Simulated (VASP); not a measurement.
A convergence study with VASP on V (bcc): one setting is varied, all else stays as given below, so the limit is that of these other settings.

```
CELL_PARAMETERS angstrom
     -1.51500     1.51500     1.51500
      1.51500    -1.51500     1.51500
      1.51500     1.51500    -1.51500
ATOMIC_POSITIONS crystal
  V  0.00000 0.00000 0.00000
```

All values below come from LDA (Ceperley-Alder, Perdew-Zunger), VASP's LDA PAW potentials (set 64) (plane waves; VASP). The tightest run used: 550 eV cut-off, 27×27×27 Γ-centred mesh, first-order Methfessel-Paxton smearing of 0.10 eV, potentials V_sv.

| setting | E (eV/atom) | pressure (GPa) | irreducible k-points |
|---|---|---|---|
| 1×1×1 mesh | -11.9322 | 80.76 | 1 |
| 2×2×2 mesh | -10.1954 | -38.23 | 3 |
| 3×3×3 mesh | -9.9550 | -17.81 | 4 |
| 4×4×4 mesh | -9.9659 | -18.09 | 8 |
| 6×6×6 mesh | -9.7962 | -15.94 | 16 |
| 7×7×7 mesh | -9.8756 | -17.02 | 20 |
| 8×8×8 mesh | -9.8820 | -18.89 | 29 |
| 9×9×9 mesh | -9.8614 | -18.45 | 35 |
| 10×10×10 mesh | -9.8667 | -16.65 | 47 |
| 11×11×11 mesh | -9.8671 | -17.56 | 56 |
| 12×12×12 mesh | -9.8606 | -17.56 | 72 |
| 13×13×13 mesh | -9.8673 | -17.61 | 84 |

Question: These are the cheaper rows. Estimate the results at 27×27×27 mesh, and how far the last row shown lies from them.

Answer: 
```json
[
 {"quantity": "E (eV/atom)", "tightest run": "-9.8687", "last row shown is off by": "0.0014"},
 {"quantity": "pressure (GPa)", "tightest run": "-17.70", "last row shown is off by": "0.09"}
]
```

The compound is V in the bcc structure. The cell was not relaxed at this level. The run is not spin-polarised, so no magnetic state was tried.
